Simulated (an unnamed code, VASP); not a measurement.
**One calculation of Cr3Co, two programs**

```
Cr Co
1.0
     3.53506    0.00000    0.00000
     0.00000    3.53506    0.00000
     0.00000    0.00000    3.53506
Cr Co
3 1
Cartesian
  0.0000 1.7675 1.7675
  1.7675 0.0000 1.7675
  1.7675 1.7675 0.0000
  0.0000 0.0000 0.0000
```

Alike in both runs: task relaxation of cell and atoms; functional PBE; k mesh 6 × 6 × 6; occupations gaussian, width 0.1 eV; no spin polarisation.

|  | VASP | unnamed code |
| --- | --- | --- |
| version | VASP 6.6.1 | unnamed code |
| potentials or method | VASP PAW PBE potentials, release 64 (Cr_pv, Co) | scalar-relativistic, plane waves, PAW |
| plane-wave cutoff (eV) | 600 | 420 |
| valence electrons in the cell | 45 | 59 |

VASP gave:

```
gap on the k mesh at the Fermi level, each at its own relaxed structure (eV) : none
relaxed volume (Å³/atom)                                                     : 11.31
relaxed cell length with the largest relative difference (Å)                 : 3.563
energy change over the relaxation (meV/atom)                                 : -5
```

Task: Estimate the unnamed code's values.

Result: gap on the k mesh at the Fermi level, each at its own relaxed structure (eV): none; relaxed volume (Å³/atom): 11.33; relaxed cell length with the largest relative difference (Å): 3.565; energy change over the relaxation (meV/atom): -6.

A gap of «none» marks a metal or a gap that the smearing closes. The two sets of potentials don't hold the same shells in valence.

Caveats: the run has no spin polarisation. Spin polarisation is off, so any magnetic state and its effect on volume and gap are missing.

Run times:

- unnamed code: 7.1 s of wall time on 1 thread of an Arm Neoverse V2, started by `dft run input.yaml --threads 1 --pin off --max-ram 2560MiB --backend cpu --events-out ev --progress --plain --runs-dir out`.

Each time is that of a single run on a shared host, so it is rough. The unnamed code's time covers its whole relaxation, of 4 steps. The unnamed code was a development build. These times show the scale of the cost.
